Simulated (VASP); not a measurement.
A convergence study with VASP on Cd (hcp): one setting is varied, all else stays as given below, so the limit is that of these other settings. The cell's lengths are 1 % over those of the tabulated start and one atom is moved, so it is off equilibrium.

```
Cd
1.0
    1.50490    -2.60656     0.00000
    1.50490     2.60656     0.00000
    0.00000     0.00000     5.67620
Cd
2
Cartesian
  1.50490   0.86886   1.41905
  1.56550  -0.86886   4.25715
```

Method: PBE GGA, VASP's PBE PAW potentials (set 64) (plane waves; VASP). The tightest run used: 1000 eV cut-off, 16×16×7 Γ-centred mesh, first-order Methfessel-Paxton smearing of 0.10 eV, potentials Cd.

### Question
The settings run are ENCUT = 150; ENCUT = 200; ENCUT = 250; ENCUT = 300; ENCUT = 350; ENCUT = 400; ENCUT = 450; ENCUT = 500; ENCUT = 550; ENCUT = 600; ENCUT = 650; ENCUT = 700; ENCUT = 750; ENCUT = 800; ENCUT = 850; ENCUT = 1000. From which on does the energy per atom stay within 1 meV/atom of the tightest run?

### Answer
From ENCUT = 350 on: it is off by 0.0001 there and by no more than 0.0006 eV/atom in any finer run, while ENCUT = 300 is off by 0.0020.
```json
[
 {"setting": "ENCUT = 150", "E (eV/atom)": "7.7132", "pressure (GPa)": "-583.00", "largest force (eV/Å)": "0.114", "plane waves": "195", "difference judged (eV/atom)": "8.4566"},
 {"setting": "ENCUT = 200", "E (eV/atom)": "-0.0562", "pressure (GPa)": "-110.05", "largest force (eV/Å)": "0.034", "plane waves": "301", "difference judged (eV/atom)": "0.6872"},
 {"setting": "ENCUT = 250", "E (eV/atom)": "-0.7278", "pressure (GPa)": "-10.27", "largest force (eV/Å)": "0.016", "plane waves": "412", "difference judged (eV/atom)": "0.0156"},
 {"setting": "ENCUT = 300", "E (eV/atom)": "-0.7455", "pressure (GPa)": "1.36", "largest force (eV/Å)": "0.016", "plane waves": "568", "difference judged (eV/atom)": "0.0020"},
 {"setting": "ENCUT = 350", "E (eV/atom)": "-0.7433", "pressure (GPa)": "0.55", "largest force (eV/Å)": "0.017", "plane waves": "676", "difference judged (eV/atom)": "0.0001"},
 {"setting": "ENCUT = 400", "E (eV/atom)": "-0.7429", "pressure (GPa)": "0.51", "largest force (eV/Å)": "0.016", "plane waves": "831", "difference judged (eV/atom)": "0.0005"},
 {"setting": "ENCUT = 450", "E (eV/atom)": "-0.7436", "pressure (GPa)": "1.12", "largest force (eV/Å)": "0.016", "plane waves": "978", "difference judged (eV/atom)": "0.0002"},
 {"setting": "ENCUT = 500", "E (eV/atom)": "-0.7440", "pressure (GPa)": "1.40", "largest force (eV/Å)": "0.016", "plane waves": "1172", "difference judged (eV/atom)": "0.0006"},
 {"setting": "ENCUT = 550", "E (eV/atom)": "-0.7438", "pressure (GPa)": "1.36", "largest force (eV/Å)": "0.016", "plane waves": "1324", "difference judged (eV/atom)": "0.0004"},
 {"setting": "ENCUT = 600", "E (eV/atom)": "-0.7436", "pressure (GPa)": "1.30", "largest force (eV/Å)": "0.016", "plane waves": "1514", "difference judged (eV/atom)": "0.0002"},
 {"setting": "ENCUT = 650", "E (eV/atom)": "-0.7435", "pressure (GPa)": "1.32", "largest force (eV/Å)": "0.016", "plane waves": "1698", "difference judged (eV/atom)": "0.0001"},
 {"setting": "ENCUT = 700", "E (eV/atom)": "-0.7436", "pressure (GPa)": "1.37", "largest force (eV/Å)": "0.016", "plane waves": "1914", "difference judged (eV/atom)": "0.0002"},
 {"setting": "ENCUT = 750", "E (eV/atom)": "-0.7436", "pressure (GPa)": "1.40", "largest force (eV/Å)": "0.016", "plane waves": "2102", "difference judged (eV/atom)": "0.0002"},
 {"setting": "ENCUT = 800", "E (eV/atom)": "-0.7436", "pressure (GPa)": "1.40", "largest force (eV/Å)": "0.016", "plane waves": "2308", "difference judged (eV/atom)": "0.0002"},
 {"setting": "ENCUT = 850", "E (eV/atom)": "-0.7436", "pressure (GPa)": "1.39", "largest force (eV/Å)": "0.016", "plane waves": "2537", "difference judged (eV/atom)": "0.0002"},
 {"setting": "ENCUT = 1000", "E (eV/atom)": "-0.7434", "pressure (GPa)": "1.40", "largest force (eV/Å)": "0.016", "plane waves": "3251", "difference judged (eV/atom)": "0.0000"}
]
```

The compound is Cd in the hcp structure. The cell was not relaxed at this level, atoms are displaced from their ideal sites.
